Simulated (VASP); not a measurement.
Wanted: the native input for a VASP 6.6.1 run.

```
Task                   : single point
Functional             : PBE
Potentials or basis    : VASP PAW PBE potentials, release 64 (In_d, Nb_sv, Se)
Cutoff                 : 520 eV
k mesh                 : 2 × 2 × 3
Occupations            : gaussian, width 0.1 eV
Spin                   : no spin polarisation
Dipole correction      : no
Further INCAR settings : ALGO = Fast; EDIFF = 1e-06; NBANDS = 54
```

The structure of Nb2InSe8 (a cell with a defect) lies in POSCAR:

```
Nb2InSe8
1.0
    6.5830420000     -0.1113960000      0.1393770000
   -0.1249720000      7.3486340000     -0.0198090000
    0.0089550000     -0.0145300000      6.0382950000
In Nb Se
1 2 8
Direct
    0.2591334065      0.3130228170      0.5104398563
    0.2444643776      0.8102076452      0.9845901354
    0.7597634691      0.1661055324      0.9832175857
    0.8731264911      0.3942488618      0.2448583457
    0.6034972679      0.3814481141      0.7368478133
    0.0973734667      0.6020313564      0.7434328759
    0.4111555561      0.5959158404      0.2738693404
    0.4366515005      0.0988171754      0.2261544514
    0.0636981657      0.0953256717      0.7851859253
    0.5562092039      0.8931167569      0.7714167625
    0.9299250309      0.8929023726      0.2167794621
```

The cell was built by a generator and needn't be a form met in nature.

The input as run:

INCAR

```
SYSTEM = Nb2InSe8
ALGO = Fast
EDIFF = 1E-6
ENCUT = 520
GGA = PE
ISIF = 2
ISMEAR = 0
LASPH = .TRUE.
LCHARG = .FALSE.
LREAL = .FALSE.
LWAVE = .FALSE.
NBANDS = 54
NELM = 100
PREC = Accurate
SIGMA = 0.1
```

KPOINTS

```
k-points
0
G
  2 2 3
  0 0 0
```

Potentials or basis: VASP PAW PBE potentials, release 64 (In_d, Nb_sv, Se).

Run with:

```sh
$ cat potpaw_PBE.64/In_d/POTCAR potpaw_PBE.64/Nb_sv/POTCAR potpaw_PBE.64/Se/POTCAR > POTCAR
$ mpirun -np 1 vasp_std > vasp.out
```

Results of the run:

```yaml
Pressure: 2.4 GPa
Largest_force: 1.902 eV/Å
Band_gap_on_the_k_mesh: none (metal or under the smearing width)
```

Caveat: the k mesh is coarse (spacing up to 0.48 Å⁻¹), so the values aren't converged.

Run time: 7.1 min on 1 thread of Intel(R) Xeon(R) 6975P-C (Granite Rapids) (shared host), peak memory 0.4 GiB.
